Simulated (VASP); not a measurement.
Cs2CdC, 4 atoms in the cell. It takes space group P4/mmm (No. 123, tetragonal). The conventional cell has a = 4.120 Å, b = 4.120 Å, c = 8.531 Å, α = 90.00°, β = 90.00°, γ = 90.00°. Cs (site symmetry 4mm) is surrounded by 4 Cd at 3.53 Å and 4 C at 3.69 Å and 1 Cs at 3.99 Å. Around Cd (site symmetry 4/mmm) lie 8 Cs at 3.53 Å. Around C (site symmetry 4/mmm) lie 8 Cs at 3.69 Å and 4 C at 4.12 Å. The cell was built by a generator and needn't be a form met in nature. The cell isn't the ideal one: species swapped into the Er2InAg type (P4/mmm, No. 123).

| Property | Result |
| --- | --- |
| Program | VASP 6.6.1 |
| Task | relaxation of cell and atoms |
| Functional | PBE |
| Potentials or basis | VASP PAW PBE potentials, release 64 (Cs_sv, Cd, C) |
| Cutoff | 600 eV |
| k mesh | 4 × 4 × 2 |
| Occupations | gaussian, width 0.1 eV |
| Spin | no spin polarisation |
| Dipole correction | no |
| Further INCAR settings | ALGO = Normal; EDIFF = 1e-06; IBRION = 2; EDIFFG = -0.04; NSW = 90; ISIF = 3 |

Potentials or basis: VASP PAW PBE potentials, release 64 (Cs_sv, Cd, C).

Command:

```sh
$ cat potpaw_PBE.64/Cs_sv/POTCAR potpaw_PBE.64/Cd/POTCAR potpaw_PBE.64/C/POTCAR > POTCAR
$ mpirun -np 1 vasp_std > vasp.out
```

Hardware: 1 thread of AMD EPYC 9R45 96-Core Processor (Zen 5), on a shared host.

Q: How long does it take, and how much memory?

A: Run time: 4.1 min on 1 thread of AMD EPYC 9R45 96-Core Processor (Zen 5), on a shared host, peak memory 0.3 GiB. Counts: scf iterations 161, k points 12, ion steps 14.
